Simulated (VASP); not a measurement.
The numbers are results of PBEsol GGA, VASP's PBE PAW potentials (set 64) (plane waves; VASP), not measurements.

A VASP calculation is set up with these files.

### INCAR
```
# general
SYSTEM =MnO2
PREC   =Accurate
ENCUT  =620
LREAL  =F
LASPH  =T

# electronic loop
EDIFF  =1E-6
NELM   =100
ALGO   =Normal
LMAXMIX=4

# smearing
ISMEAR =1
SIGMA  =0.1

# functional
GGA    =PS

# spin
ISPIN  =2
MAGMOM =2.4 -2.4 -0.0 2*0.0 -0.0

# ions
IBRION =2
NSW    =40
ISIF   =3
EDIFFG =-0.02
PSTRESS=200

# output
LWAVE  =F
LCHARG =F
LORBIT =10
```

### KPOINTS
```
Automatic
0
gamma
  7 7 11
0 0 0
```

### POSCAR
```
MnO2
1
    4.3153087052     0.0000000000     0.0000000000
    0.0000000000     4.3153087052     0.0000000000
    0.0000000000     0.0000000000     2.8018102959
Mn O
2 4
Direct
  0.0000000000   0.0000000000   0.0000000000
  0.5000000000   0.5000000000   0.5000000000
  0.3024681009   0.3024681009   0.0000000000
  0.8024681009   0.1975318991   0.5000000000
  0.1975318991   0.8024681009   0.5000000000
  0.6975318991   0.6975318991   0.0000000000
```

POTCAR, in this order: Mn_pv O (PBE.64 set). Program: vasp_std.

What VASP printed:

### OSZICAR
```
       N       E                     dE             d eps       ncg     rms          rms(c)
DAV:   1     0.701911295726E+03    0.70191E+03   -0.31642E+04  7288   0.231E+03
DAV:   2     0.254757256246E+02   -0.67644E+03   -0.63940E+03  7644   0.620E+02
DAV:   3    -0.621688738694E+02   -0.87645E+02   -0.85206E+02  8968   0.207E+02
DAV:   4    -0.655796660662E+02   -0.34108E+01   -0.31698E+01  8384   0.365E+01
DAV:   5    -0.656392916251E+02   -0.59626E-01   -0.59348E-01  7542   0.548E+00    0.488E+01
DAV:   6    -0.599792485024E+02    0.56600E+01   -0.15469E+02  8828   0.122E+02    0.477E+01
DAV:   7    -0.528605731547E+02    0.71187E+01   -0.10509E+02  9158   0.122E+02    0.218E+01
DAV:   8    -0.508186282218E+02    0.20419E+01   -0.84525E+00  7534   0.303E+01    0.789E+00
DAV:   9    -0.505421165300E+02    0.27651E+00   -0.16137E+00  9426   0.130E+01    0.275E+00
DAV:  10    -0.505534616633E+02   -0.11345E-01   -0.16680E-01  7560   0.336E+00    0.155E+00
DAV:  11    -0.505501979548E+02    0.32637E-02   -0.15450E-02  7968   0.154E+00    0.590E-01
DAV:  12    -0.505489857715E+02    0.12122E-02   -0.83515E-03  8660   0.139E+00    0.186E-01
DAV:  13    -0.505490900075E+02   -0.10424E-03   -0.63631E-04  7770   0.189E-01    0.550E-02
DAV:  14    -0.505490848507E+02    0.51567E-05   -0.10660E-04  8340   0.671E-02    0.375E-02
DAV:  15    -0.505490809462E+02    0.39045E-05   -0.50798E-05  8238   0.965E-02    0.189E-02
DAV:  16    -0.505490801243E+02    0.82185E-06   -0.50584E-06  6960   0.313E-02
   1 F= -.44036068E+02 E0= -.44035969E+02  d E =-.440361E+02  mag=    -0.0000
       N       E                     dE             d eps       ncg     rms          rms(c)
DAV:   1    -0.532738152872E+02   -0.27247E+01   -0.66937E+01  7200   0.996E+01    0.206E+01
DAV:   2    -0.510579749484E+02    0.22158E+01   -0.16467E+01  7400   0.538E+01    0.132E+01
DAV:   3    -0.502043333500E+02    0.85364E+00   -0.68985E+00  9006   0.344E+01    0.662E+00
DAV:   4    -0.499742900088E+02    0.23004E+00   -0.17822E+00  7200   0.145E+01    0.167E+00
DAV:   5    -0.499683134474E+02    0.59766E-02   -0.76010E-02  7296   0.225E+00    0.928E-01
DAV:   6    -0.499654314745E+02    0.28820E-02   -0.99626E-03  8076   0.924E-01    0.494E-01
DAV:   7    -0.499642144628E+02    0.12170E-02   -0.33676E-03  8782   0.737E-01    0.184E-01
DAV:   8    -0.499642186233E+02   -0.41606E-05   -0.43394E-04  7918   0.267E-01    0.893E-02
DAV:   9    -0.499642134319E+02    0.51914E-05   -0.12514E-04  9410   0.125E-01    0.384E-02
DAV:  10    -0.499642165066E+02   -0.30746E-05   -0.28219E-05  7266   0.413E-02    0.150E-02
DAV:  11    -0.499642152212E+02    0.12853E-05   -0.21496E-06  3954   0.130E-02    0.702E-03
DAV:  12    -0.499642148494E+02    0.37182E-06   -0.22774E-06  4654   0.978E-03
   2 F= -.43949834E+02 E0= -.43949462E+02  d E =0.862339E-01  mag=    -0.0000
       N       E                     dE             d eps       ncg     rms          rms(c)
DAV:   1    -0.518396632102E+02   -0.18754E+01   -0.27087E+01  7200   0.654E+01    0.131E+01
DAV:   2    -0.518449563604E+02   -0.52932E-02   -0.16160E+01  7840   0.566E+01    0.130E+01
DAV:   3    -0.504531672343E+02    0.13918E+01   -0.35292E+00  8152   0.245E+01    0.332E+00
DAV:   4    -0.504653450672E+02   -0.12178E-01   -0.11721E+00  7266   0.791E+00    0.317E+00
DAV:   5    -0.504117440363E+02    0.53601E-01   -0.16748E-01  8116   0.568E+00    0.102E+00
DAV:   6    -0.504080863192E+02    0.36577E-02   -0.81540E-02  7692   0.215E+00    0.545E-01
DAV:   7    -0.504059035517E+02    0.21828E-02   -0.78107E-03  8024   0.997E-01    0.175E-01
DAV:   8    -0.504057634852E+02    0.14007E-03   -0.28246E-03  7416   0.349E-01    0.668E-02
DAV:   9    -0.504057549885E+02    0.84967E-05   -0.11225E-04  7662   0.111E-01    0.391E-02
DAV:  10    -0.504057525340E+02    0.24545E-05   -0.34240E-05  7542   0.397E-02    0.742E-03
DAV:  11    -0.504057529854E+02   -0.45140E-06   -0.10796E-06  3996   0.102E-02
   3 F= -.44086077E+02 E0= -.44085984E+02  d E =-.500090E-01  mag=     0.0000
       N       E                     dE             d eps       ncg     rms          rms(c)
DAV:   1    -0.504021425610E+02    0.36100E-02   -0.39919E-03  7200   0.783E-01    0.156E-01
DAV:   2    -0.504020704041E+02    0.72157E-04   -0.15347E-03  7708   0.557E-01    0.138E-01
DAV:   3    -0.504019436296E+02    0.12677E-03   -0.48718E-04  8722   0.309E-01    0.408E-02
DAV:   4    -0.504019384443E+02    0.51853E-05   -0.10901E-04  7212   0.740E-02    0.187E-02
DAV:   5    -0.504019365360E+02    0.19083E-05   -0.42609E-06  7194   0.211E-02    0.851E-03
DAV:   6    -0.504019362461E+02    0.28987E-06   -0.30139E-06  5516   0.122E-02
   4 F= -.44086088E+02 E0= -.44085994E+02  d E =-.500194E-01  mag=    -0.0000
       N       E                     dE             d eps       ncg     rms          rms(c)
DAV:   1    -0.503940439150E+02    0.78926E-02   -0.12652E+00  7200   0.791E+00    0.688E-01
DAV:   2    -0.503951031950E+02   -0.10593E-02   -0.55800E-02  8200   0.262E+00    0.626E-01
DAV:   3    -0.503932780951E+02    0.18251E-02   -0.78874E-03  9098   0.127E+00    0.256E-01
DAV:   4    -0.503927382867E+02    0.53981E-03   -0.19953E-03  7922   0.375E-01    0.104E-01
DAV:   5    -0.503927371754E+02    0.11113E-05   -0.32026E-04  8034   0.123E-01    0.619E-02
DAV:   6    -0.503927319517E+02    0.52237E-05   -0.31440E-05  8064   0.754E-02    0.260E-02
DAV:   7    -0.503927312199E+02    0.73181E-06   -0.35694E-06  7368   0.153E-02
   5 F= -.44086924E+02 E0= -.44086823E+02  d E =-.836677E-03  mag=     0.0000
       N       E                     dE             d eps       ncg     rms          rms(c)
DAV:   1    -0.503977130542E+02   -0.49811E-02   -0.20505E-01  7200   0.319E+00    0.279E-01
DAV:   2    -0.503979112545E+02   -0.19820E-03   -0.92241E-03  8202   0.107E+00    0.257E-01
DAV:   3    -0.503975892862E+02    0.32197E-03   -0.13045E-03  9054   0.517E-01    0.103E-01
DAV:   4    -0.503975009599E+02    0.88326E-04   -0.34502E-04  7900   0.147E-01    0.415E-02
DAV:   5    -0.503975003815E+02    0.57837E-06   -0.50938E-05  8078   0.530E-02    0.255E-02
DAV:   6    -0.503974994085E+02    0.97307E-06   -0.61200E-06  6686   0.331E-02
   6 F= -.44087645E+02 E0= -.44087553E+02  d E =-.155796E-02  mag=    -0.0000
```

**OUTCAR**
```
------------------------ aborting loop because EDIFF is reached ----------------------------------------
  FORCE on cell =-STRESS in cart. coord.  units (eV):
  Direction    XX          YY          ZZ          XY          YZ          ZX
  --------------------------------------------------------------------------------------
  Total        6.3687563      6.3687563      6.2600183     -0.0000000      0.0000000      0.0000000
  in kB      201.8669957    201.8669957    198.4203860     -0.0000000      0.0000000      0.0000000
  external PRESSURE =       0.7181258 kB  Pullay stress =     200.0000000 kB
  volume of cell :       50.55
      direct lattice vectors                 reciprocal lattice vectors
     4.267883412  0.000000000  0.000000000     0.234308181 -0.000000000  0.000000000
     0.000000000  4.267883412  0.000000000    -0.000000000  0.234308181  0.000000000
     0.000000000  0.000000000  2.775075467     0.000000000  0.000000000  0.360350560
 POSITION                                       TOTAL-FORCE (eV/Angst)
 -----------------------------------------------------------------------------------
      4.26788      0.00000      0.00000         0.000000      0.000000     -0.000000
      2.13394      2.13394      1.38754        -0.000000      0.000000     -0.000000
      1.28792      1.28792      0.00000        -0.005049     -0.005049      0.000000
      3.42187      0.84602      1.38754        -0.005049      0.005049     -0.000000
      0.84602      3.42187      1.38754         0.005049     -0.005049     -0.000000
      2.97996      2.97996      0.00000         0.005049      0.005049     -0.000000
 -----------------------------------------------------------------------------------
    total drift:                                0.000000      0.000000     -0.000000
  FREE ENERGIE OF THE ION-ELECTRON SYSTEM (eV)
  ---------------------------------------------------
  free  energy   TOTEN  =       -50.3974994085 eV

  energy  without entropy=      -50.3972205480  energy(sigma->0) =      -50.39740645
  enthalpy is  TOTEN    =       -44.0876454818 eV   P V=        6.3098539267

 total charge

# of ion       s       p       d       tot
------------------------------------------
    1        0.402   6.569   5.060  12.030
    2        0.402   6.569   5.060  12.030
    3        1.564   3.493   0.000   5.057
    4        1.564   3.493   0.000   5.057
    5        1.564   3.493   0.000   5.057
    6        1.564   3.493   0.000   5.057
--------------------------------------------------
tot          7.060  27.109  10.119  44.288

 magnetization (x)

# of ion       s       p       d       tot
------------------------------------------
    1        0.011   0.019   2.267   2.297
    2       -0.011  -0.019  -2.267  -2.297
    3       -0.001  -0.042   0.000  -0.042
    4        0.001   0.042   0.000   0.042
    5        0.001   0.042   0.000   0.042
    6       -0.001  -0.042   0.000  -0.042
--------------------------------------------------
tot          0.000   0.000   0.000   0.000

 reached required accuracy - stopping structural energy minimisation
```
(Selected blocks of OUTCAR.)

### CONTCAR
```
MnO2
   1.00000000000000
     4.2678834115794331    0.0000000000000000    0.0000000000000000
     0.0000000000000000    4.2678834115794331    0.0000000000000000
     0.0000000000000000    0.0000000000000000    2.7750754672773046
  Mn              O
     2     4
Direct
     1.0000000000000000    0.0000000000000000    0.0000000000000000
     0.5000000000000000    0.5000000000000000    0.5000000000000000
     0.3017713490256889    0.3017713490256889    0.0000000000000000
     0.8017713490256889    0.1982286509743111    0.5000000000000000
     0.1982286509743111    0.8017713490256889    0.5000000000000000
     0.6982286509743111    0.6982286509743111    0.0000000000000000
```

Energy and stress use the plane-wave basis of the starting cell.

The compound is MnO2 in the rutile structure. This run relaxes it under an external pressure of 20 GPa. Symmetry was kept, so distortions that lower it aren't found.
